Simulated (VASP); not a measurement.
Calculation: PBE GGA, VASP's PBE PAW potentials (set 64) (plane waves; VASP).

VASP input:

### INCAR
```
# general
SYSTEM  = PrS
PREC    = Accurate
ENCUT   = 725
LREAL   = .False.   # projection in real space or not
LASPH   = .True.   # aspherical one-centre terms

# electronic loop
EDIFF   = 1E-6   # SCF stop (eV)
NELM    = 100
ALGO    = Normal
LMAXMIX = 6   # l cut-off of mixed one-centre charges

# smearing
ISMEAR  = 1
SIGMA   = 0.1   # width (eV)

# functional
GGA     = PE   # PBE

# ions
ISIF    = 2

# output
LWAVE   = .False.
LCHARG  = .False.
```

POSCAR:
```
PrS
1.0
  0.0000000000   2.9035900000   2.9035900000
  2.9035900000   0.0000000000   2.9035900000
  2.9035900000   2.9035900000   0.0000000000
Pr S
1 1
direct
  0.0000000000   0.0000000000   0.0000000000
  0.5000000000   0.5000000000   0.5000000000
```

KPOINTS:
```
Automatic mesh
0
Gamma
10 10 10
0 0 0
```

POTCAR, in this order: Pr_3 S (PBE.64 set). Program: vasp_std.

What VASP printed:

File OSZICAR:
```
       N       E                     dE             d eps       ncg     rms          rms(c)
DAV:   1     0.127024592999E+03    0.12702E+03   -0.96581E+03  1128   0.165E+03
DAV:   2    -0.623512440292E+01   -0.13326E+03   -0.12719E+03  1300   0.293E+02
DAV:   3    -0.128563457547E+02   -0.66212E+01   -0.65423E+01  1532   0.616E+01
DAV:   4    -0.131707897561E+02   -0.31444E+00   -0.31382E+00  1692   0.121E+01
DAV:   5    -0.131755494788E+02   -0.47597E-02   -0.46481E-02  1484   0.148E+00    0.660E+00
DAV:   6    -0.129322535993E+02    0.24330E+00   -0.59248E-01  1336   0.518E+00    0.422E+00
DAV:   7    -0.129059907785E+02    0.26263E-01   -0.16162E-01  1776   0.302E+00    0.158E+00
DAV:   8    -0.129021629315E+02    0.38278E-02   -0.15778E-02  1356   0.936E-01    0.158E-01
DAV:   9    -0.129019815090E+02    0.18142E-03   -0.18013E-03  1580   0.303E-01    0.758E-02
DAV:  10    -0.129020624543E+02   -0.80945E-04   -0.18803E-04  1384   0.147E-01    0.383E-02
DAV:  11    -0.129020647837E+02   -0.23294E-05   -0.11811E-05  1656   0.308E-02    0.153E-02
DAV:  12    -0.129020644371E+02    0.34656E-06   -0.13668E-06  1064   0.924E-03
   1 F= -.12902064E+02 E0= -.12901905E+02  d E =-.477023E-03
```

File OUTCAR:
```
------------------------ aborting loop because EDIFF is reached ----------------------------------------
  FORCE on cell =-STRESS in cart. coord.  units (eV):
  Direction    XX          YY          ZZ          XY          YZ          ZX
  --------------------------------------------------------------------------------------
  Total       -0.0289959     -0.0289959     -0.0289959      0.0000000      0.0000000      0.0000000
  in kB       -0.9488799     -0.9488799     -0.9488799      0.0000000      0.0000000      0.0000000
  external PRESSURE =      -0.9488799 kB  Pullay stress =       0.0000000 kB
  volume of cell :       48.96
      direct lattice vectors                 reciprocal lattice vectors
     0.000000000  2.903590000  2.903590000    -0.172200621  0.172200621  0.172200621
     2.903590000  0.000000000  2.903590000     0.172200621 -0.172200621  0.172200621
     2.903590000  2.903590000  0.000000000     0.172200621  0.172200621 -0.172200621
  FREE ENERGIE OF THE ION-ELECTRON SYSTEM (eV)
  ---------------------------------------------------
  free  energy   TOTEN  =       -12.9020644371 eV

  energy  without entropy=      -12.9015874145  energy(sigma->0) =      -12.90190543
```
(Selected blocks of OUTCAR.)

The 4f electrons are frozen in the core of the lanthanide potential, so 4f levels, which can set the real gap, and their magnetism are missing.

The structure comes from a computed database's PrS entry (Fm-3m); how it stands against other phases isn't given here. The cell was not relaxed at this level. The run is one of a series of settings (ENCUT = 725 against the base run), some of them coarse on purpose. The electron count is odd and the run is not spin-polarised, which forces a metal.
